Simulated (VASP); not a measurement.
# IrRu (F-43m) in VASP: single point with PBE

Aim: the single point of IrRu with PBE.

Everything below comes from runs of VASP 6.6.1. Logs are shortened: lines on timing, memory, paths and dates and some standing lists are left out, and cuts for length are marked.

## 1. The cell of the first run

It takes space group F-43m (No. 216, cubic). The conventional cell has a = 5.509 Å, b = 5.509 Å, c = 5.509 Å, α = 90.00°, β = 90.00°, γ = 90.00°. Ru (site symmetry -43m) has 4 Ir at 2.39 Å within 3.2 Å. Within 3.2 Å of Ir (site symmetry -43m) lie 4 Ru at 2.39 Å.

The cell was generated, and may not be a known phase.

## 2. Single point, PBE

INCAR

```
  PREC = Accurate
  ENCUT = 500
  EDIFF = 1E-6
  ISMEAR = 0
  SIGMA = 0.1
  LREAL = F
  LASPH = T
  NELM = 120
  ALGO = Normal
  ISIF = 2
  LWAVE = F
  LCHARG = F
  GGA = PE
  NBANDS = 18
  GGA_COMPAT = F
```

KPOINTS

```
regular mesh
0
Gamma
  6 6 6
```

POSCAR

```
IrRu
1.0
    0.0000000000      2.7545163767      2.7545163767
    2.7545163767      0.0000000000      2.7545163767
    2.7545163767      2.7545163767      0.0000000000
Ru Ir
1 1
Direct
    0.7500000000      0.7500000000      0.7500000000
    0.0000000000      0.0000000000      0.0000000000
```

Potentials or basis: VASP PAW PBE potentials, release 64 (Ru_pv, Ir).

Run with:

```console
> cat potpaw_PBE.64/Ru_pv/POTCAR potpaw_PBE.64/Ir/POTCAR > POTCAR
> mpirun -np 1 vasp_std > vasp.out
```

OUTCAR:

```text
PREC = Accurate
   ENCUT = 500
   EDIFF = 1E-6
   ISMEAR = 0
   LREAL = F
   LASPH = T
   NELM = 120
   ISIF = 2
   GGA = PE

 ion  position               nearest neighbor table
   1  0.750  0.750  0.750-   2 2.39   2 2.39   2 2.39   2 2.39
   2  0.000  0.000  0.000-   1 2.39   1 2.39   1 2.39   1 2.39

  LATTYP: Found a face centered cubic cell.
 ALAT       =     5.5090327534

  Lattice vectors:

 A1 = (   0.0000000000,   2.7545163767,   2.7545163767)
 A2 = (   2.7545163767,   0.0000000000,   2.7545163767)
 A3 = (   2.7545163767,   2.7545163767,   0.0000000000)

Analysis of symmetry for initial positions (statically):
=====================================================================
 Subroutine PRICEL returns:
 Original cell was already a primitive cell.

 Routine SETGRP: Setting up the symmetry group for a
 face centered cubic supercell.

 Subroutine GETGRP returns: Found 24 space group operations
 (whereof 24 operations were pure point group operations)
 out of a pool of 48 trial point group operations.

The static configuration has the point symmetry T_d .

Analysis of symmetry for dynamics (positions and initial velocities):
=====================================================================
 Subroutine PRICEL returns:
 Original cell was already a primitive cell.

 Routine SETGRP: Setting up the symmetry group for a
 face centered cubic supercell.

 Subroutine GETGRP returns: Found 24 space group operations
 (whereof 24 operations were pure point group operations)
 out of a pool of 48 trial point group operations.

The dynamic configuration has the point symmetry T_d .

 Subroutine INISYM returns: Found 24 space group operations
 (whereof 24 operations are pure point group operations),
 and found     1 'primitive' translations

----------------------------------------------------------------------------------------

                                     Primitive cell

  volume of cell :      41.7990

  direct lattice vectors                    reciprocal lattice vectors
     0.000000000  2.754516377  2.754516377    -0.181520068  0.181520068  0.181520068
     2.754516377  0.000000000  2.754516377     0.181520068 -0.181520068  0.181520068
     2.754516377  2.754516377  0.000000000     0.181520068  0.181520068 -0.181520068

  length of vectors
     3.895474418  3.895474418  3.895474418     0.314401980  0.314401980  0.314401980

  position of ions in fractional coordinates (direct lattice)
     0.750000000  0.750000000  0.750000000
     0.000000000  0.000000000  0.000000000

  ion indices of the primitive-cell ions
   primitive index   ion index
                 1           1
                 2           2

----------------------------------------------------------------------------------------

 KPOINTS: regular mesh

Automatic generation of k-mesh.
 Grid dimensions read from file:
 generate k-points for:    6    6    6

 Generating k-lattice:

  Cartesian coordinates                     Fractional coordinates (reciprocal lattice)
    -0.030253345  0.030253345  0.030253345     0.166666667  0.000000000  0.000000000
     0.030253345 -0.030253345  0.030253345     0.000000000  0.166666667  0.000000000
     0.030253345  0.030253345 -0.030253345     0.000000000  0.000000000  0.166666667

  Length of vectors
     0.052400330  0.052400330  0.052400330

  Shift w.r.t. Gamma in fractional coordinates (k-lattice)
     0.000000000  0.000000000  0.000000000

 Subroutine IBZKPT returns following result:
 ===========================================

 Found     16 irreducible k-points:

 Following reciprocal coordinates:
            Coordinates               Weight
  0.000000  0.000000  0.000000      1.000000
  0.166667  0.000000  0.000000      8.000000
  0.333333  0.000000  0.000000      8.000000
  0.500000  0.000000  0.000000      4.000000
  0.166667  0.166667  0.000000      6.000000
  0.333333  0.166667  0.000000     24.000000
[... 8 lines left out ...]
 -0.333333  0.333333  0.166667     24.000000
 -0.333333  0.500000  0.166667     12.000000
   k-points           NKPTS =     16   k-points in BZ     NKDIM =     16   number of bands    NBANDS=     18
   number of dos      NEDOS =    301   number of ions     NIONS =      2
   total plane-waves  NPLWV =  21952
   dimension x,y,z NGX =    28 NGY =   28 NGZ =   28
   dimension x,y,z NGXF=    56 NGYF=   56 NGZF=   56
   ions per type =               1   1
   NGX,Y,Z   is equivalent  to a cutoff of  11.95, 11.95, 11.95 a.u.
   NGXF,Y,Z  is equivalent  to a cutoff of  23.90, 23.90, 23.90 a.u.
 SYSTEM =  unknown system
   PREC   = accura    normal or accurate (medium, high low for compatibility)
   ISTART =      0    job   : 0-new  1-cont  2-samecut
   ICHARG =      2    charge: 1-file 2-atom 10-const
   ISPIN  =      1    spin polarized calculation?
   LNONCOLLINEAR =      F non collinear calculations
   LSORBIT =      F    spin-orbit coupling
   LASPH  =      T    aspherical Exc in radial PAW
   ENCUT  =  500.0 eV  36.75 Ry    6.06 a.u.   7.10  7.10  7.10*2*pi/ulx,y,z
   NELM   =    120;   NELMIN=  2; NELMDL= -5     # of ELM steps
   EDIFF  = 0.1E-05   stopping-criterion for ELM
   LREAL  =      F    real-space projection
   EDIFFG = 0.1E-04   stopping-criterion for IOM
   NSW    =      0    number of steps for IOM
   IBRION =     -1    ionic relax: 0-MD 1-quasi-New 2-CG
   NFREE  =      0    steps in history (QN), initial steepest desc. (CG)
   ISIF   =      2    stress and relaxation
   ISYM   =      2    0-nonsym 1-usesym 2-fastsym
   POTIM  = 0.5000    time-step for ionic-motion
   TEBEG  =    0.0;   TEEND  =   0.0 temperature during run
   PSTRESS=    0.0 pullay stress
   NELECT =      23.0000    total number of electrons
   NUPDOWN=      -1.0000    fix difference up-down
   EMIN   =  10.00;   EMAX   =-10.00  energy-range for DOS
   EFERMI =   0.00;   METHOD = LEGACY
   ISMEAR =     0;   SIGMA  =   0.10  broadening in eV -4-tet -1-fermi 0-gaus
   EFERMI_NEDOS =   21; number of points for ismear=-14 and -15
   IALGO  =     38    algorithm
   IMIX   =      4    mixing-type and parameters
     AMIX     =   0.40;   BMIX     =  1.00
     AMIX_MAG =   1.60;   BMIX_MAG =  1.00
  volume/ion in A,a.u.               =      20.90       141.04
  Fermi-wavevector in a.u.,A,eV,Ry     =   1.341515  2.535095 24.485882  1.799662
  Thomas-Fermi vector in A             =   2.469742
   LORBIT       =      0    0 simple, 1 ext, 2 COOP (PROOUT), +10 PAW based schemes
   GGA     = PE    functional components
   LHFCALC =     F    Hartree Fock is set to
   AEXX    =    0.0000 exact exchange contribution
   IVDW    =     0    specifies the selected vdW correction
   LEPSILON=     F    determine dielectric tensor
   LRPA    =     F    only Hartree local field effects (RPA)
 non-spin polarized calculation
 Gauss-broadening in eV      SIGMA  =   0.10
  energy-cutoff  :      500.00
  volume of cell :       41.80
 maximum number of plane-waves:      1068
   NGX = 15   NGY = 15   NGZ = 15

 number of electron      23.0000005 magnetization

 Free energy of the ion-electron system (eV)
  ---------------------------------------------------
  ext. energy  EPLUGINS =         0.00000000
  ---------------------------------------------------
  free energy    TOTEN  =       -16.09334566 eV

  energy without entropy =      -16.08712753  energy(sigma->0) =      -16.09023660

 E-fermi :   6.0595     XC(G=0): -11.2540

 val. band max:        5.9666823115   @ k =  -0.3333   0.1667   0.0000
 cond. band min:       6.1844764982   @ k =   0.5000   0.3333   0.1667
 fundamental gap:      0.2177941867
 Fermi energy:         6.0595119609

 k-point     1 :       0.0000    0.0000    0.0000
  band No.  band energies     occupation
      1     -36.9760      2.00000
      2     -36.9760      2.00000
      3     -36.9760      2.00000
      4      -0.7005      2.00000
      5       1.6544      2.00000
      6       1.6544      2.00000
[... 10 lines left out ...]
     17      18.7692      0.00000
     18      18.7975      0.00000

 k-point     2 :       0.1667    0.0000    0.0000
  band No.  band energies     occupation
      1     -36.9781      2.00000
      2     -36.9750      2.00000
      3     -36.9750      2.00000
      4      -0.2290      2.00000
      5       1.4794      2.00000
      6       1.4794      2.00000
[... 10 lines left out ...]
     17      17.1170      0.00000
     18      17.8175      0.00000

 k-point     3 :       0.3333    0.0000    0.0000
  band No.  band energies     occupation
      1     -36.9821      2.00000
      2     -36.9731      2.00000
      3     -36.9731      2.00000
      4       0.8303      2.00000
      5       1.5401      2.00000
      6       1.5401      2.00000
[... 10 lines left out ...]
     17      16.2650      0.00000
     18      16.2980      0.00000

 k-point     4 :       0.5000    0.0000    0.0000
  band No.  band energies     occupation
      1     -36.9841      2.00000
      2     -36.9721      2.00000
      3     -36.9721      2.00000
      4       1.5049      2.00000
      5       1.8218      2.00000
      6       1.9090      2.00000
[... 10 lines left out ...]
     17      15.6277      0.00000
     18      16.0952      0.00000

 k-point     5 :       0.1667    0.1667    0.0000
  band No.  band energies     occupation
      1     -36.9801      2.00000
      2     -36.9740      2.00000
      3     -36.9740      2.00000
      4      -0.0553      2.00000
      5       1.1207      2.00000
      6       1.9676      2.00000
[... 10 lines left out ...]
     17      16.2663      0.00000
     18      16.5552      0.00000

 k-point     6 :       0.3333    0.1667    0.0000
  band No.  band energies     occupation
      1     -36.9835      2.00000
      2     -36.9727      2.00000
      3     -36.9721      2.00000
      4       0.8330      2.00000
      5       1.0407      2.00000
      6       1.9970      2.00000
[... 10 lines left out ...]
     17      15.0050      0.00000
     18      16.4831      0.00000

 k-point     7 :       0.5000    0.1667    0.0000
  band No.  band energies     occupation
      1     -36.9850      2.00000
      2     -36.9722      2.00000
      3     -36.9711      2.00000
      4       1.1274      2.00000
      5       1.5563      2.00000
      6       1.7853      2.00000
[... 10 lines left out ...]
     17      14.0634      0.00000
     18      16.4901      0.00000

 k-point     8 :      -0.3333    0.1667    0.0000
  band No.  band energies     occupation
      1     -36.9838      2.00000
      2     -36.9723      2.00000
      3     -36.9721      2.00000
      4       1.1604      2.00000
      5       1.3563      2.00000
      6       1.7516      2.00000
[... 10 lines left out ...]
     17      15.3372      0.00000
     18      16.6722      0.00000

 k-point     9 :      -0.1667    0.1667    0.0000
  band No.  band energies     occupation
      1     -36.9809      2.00000
      2     -36.9741      2.00000
      3     -36.9733      2.00000
      4       0.4558      2.00000
      5       1.2096      2.00000
      6       1.7715      2.00000
[... 10 lines left out ...]
     17      16.5549      0.00000
     18      17.0452      0.00000

 k-point    10 :       0.3333    0.3333    0.0000
  band No.  band energies     occupation
      1     -36.9882      2.00000
      2     -36.9700      2.00000
      3     -36.9700      2.00000
      4       0.7883      2.00000
      5       1.6769      2.00000
      6       2.0105      2.00000
[... 10 lines left out ...]
     17      12.3917      0.00000
     18      16.0215      0.00000

 k-point    11 :       0.5000    0.3333    0.0000
  band No.  band energies     occupation
      1     -36.9894      2.00000
      2     -36.9698      2.00000
      3     -36.9691      2.00000
      4       0.8735      2.00000
      5       1.4247      2.00000
      6       1.8638      2.00000
[... 10 lines left out ...]
     17      11.7170      0.00000
     18      16.6967      0.00000

 k-point    12 :      -0.3333    0.3333    0.0000
  band No.  band energies     occupation
      1     -36.9866      2.00000
      2     -36.9716      2.00000
      3     -36.9701      2.00000
      4       0.8699      2.00000
      5       1.5478      2.00000
      6       1.6291      2.00000
[... 10 lines left out ...]
     17      12.9901      0.00000
     18      16.5550      0.00000

 k-point    13 :       0.5000    0.5000    0.0000
  band No.  band energies     occupation
      1     -36.9922      2.00000
      2     -36.9681      2.00000
      3     -36.9681      2.00000
      4       1.1350      2.00000
      5       1.1617      2.00000
      6       1.9392      2.00000
[... 10 lines left out ...]
     17      10.5594      0.00000
     18      16.2934      0.00000

 k-point    14 :       0.5000    0.3333    0.1667
  band No.  band energies     occupation
      1     -36.9860      2.00000
      2     -36.9720      2.00000
      3     -36.9702      2.00000
      4       0.9822      2.00000
      5       1.2327      2.00000
      6       1.9425      2.00000
[... 10 lines left out ...]
     17      13.1218      0.00000
     18      16.5550      0.00000

 k-point    15 :      -0.3333    0.3333    0.1667
  band No.  band energies     occupation
      1     -36.9865      2.00000
      2     -36.9726      2.00000
      3     -36.9693      2.00000
      4       0.9654      2.00000
      5       1.1365      2.00000
      6       2.0832      2.00000
[... 10 lines left out ...]
     17      11.8950      0.00000
     18      16.5552      0.00000

 k-point    16 :      -0.3333    0.5000    0.1667
  band No.  band energies     occupation
      1     -36.9890      2.00000
      2     -36.9713      2.00000
      3     -36.9680      2.00000
      4       0.9744      2.00000
      5       0.9927      2.00000
      6       2.1618      2.00000
[... 10 lines left out ...]
     17       9.9002      0.00000
     18      16.5941      0.00000

------------------------ aborting loop because EDIFF is reached ----------------------------------------

  FORCE on cell =-STRESS in cart. coord.  units (eV):
  Direction    XX          YY          ZZ          XY          YZ          ZX
  --------------------------------------------------------------------------------------
  -------------------------------------------------------------------------------------
  Total        0.0791433      0.0791433      0.0791433      0.0000000      0.0000000     -0.0000000
  in kB        3.0336015      3.0336015      3.0336015      0.0000000      0.0000000     -0.0000000
  external PRESSURE =       3.0336015 kB  Pullay stress =       0.0000000 kB

 VOLUME and BASIS-vectors are now :
 -----------------------------------------------------------------------------
  energy-cutoff  :      500.00
  volume of cell :       41.80
      direct lattice vectors                 reciprocal lattice vectors
     0.000000000  2.754516377  2.754516377    -0.181520068  0.181520068  0.181520068
     2.754516377  0.000000000  2.754516377     0.181520068 -0.181520068  0.181520068
     2.754516377  2.754516377  0.000000000     0.181520068  0.181520068 -0.181520068

 POSITION                                       TOTAL-FORCE (eV/Angst)
 -----------------------------------------------------------------------------------
      4.13177      4.13177      4.13177         0.000000     -0.000000     -0.000000
      0.00000      0.00000      0.00000        -0.000000      0.000000      0.000000
 -----------------------------------------------------------------------------------
    total drift:                               -0.000000     -0.000000     -0.000000

  FREE ENERGIE OF THE ION-ELECTRON SYSTEM (eV)
  ---------------------------------------------------
  free  energy   TOTEN  =       -16.0933456621 eV

  energy  without entropy=      -16.0871275348  energy(sigma->0) =      -16.09023660
```

Run time: 12 s. Hardware: 1 thread of Intel Xeon (Emerald Rapids), shared host; peak memory 0.16 GiB.

What came out:

* Free energy: -16.0933 eV
* Pressure: 0.3 GPa
* Band gap on the k mesh: zero (an odd number of electrons rules out a gap without spin polarisation)

Caveat: spin-orbit coupling is left out, which moves the levels of the heavy elements.

The gap in the log of VASP goes by the Fermi energy; the results here count the filled bands.